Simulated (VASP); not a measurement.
These are Bethe-Salpeter equation (Tamm-Dancoff) on G0W0 levels and PBE orbitals, VASP's PBE PAW potentials (set 64) (plane waves; VASP) values and carry that method's errors.

VASP ran on this input.

**POSCAR**
```
InP
1.0
  0.0000000000   2.9350000000   2.9350000000
  2.9350000000   0.0000000000   2.9350000000
  2.9350000000   2.9350000000   0.0000000000
In P
1 1
direct
  0.0000000000   0.0000000000   0.0000000000
  0.2500000000   0.2500000000   0.2500000000
```

### KPOINTS
```
Automatic mesh
0
Gamma
6 6 6
0 0 0
```

### INCAR
```
! general
SYSTEM  =InP
PREC    =Normal
ENCUT   =500
LREAL   =F   ! projection in real space or not
LASPH   =T   ! aspherical one-centre terms
NBANDS  =128

! electronic loop
ALGO    =BSE

! smearing
ISMEAR  =0   ! Gaussian
SIGMA   =0.01   ! width (eV)

! functional
GGA     =PE   ! PBE

! output
LWAVE   =F
LCHARG  =F
NEDOS   =1001

! other
ENCUTGW =180
ANTIRES =0
NBANDSO =3
NBANDSV =4
OMEGAMAX=25
CSHIFT  =0.1
```

POTCAR, in this order: In_d_GW P_GW (PBE.64 set). Program: vasp_std. Read from the step before: W*.

Q: What will the output report for the number of irreducible k-points (NKPTS), largest plane-wave count, number of space-group operations, FFT grid (NGX, NGY, NGZ)?

A: 
```yaml
number of irreducible k-points (NKPTS): 16
largest_plane_wave_count: 1303
number_of_space_group_operations: 24
FFT grid (NGX, NGY, NGZ): 24 × 24 × 24
```

The compound is InP in the zinc blende structure. The cell was not relaxed at this level.
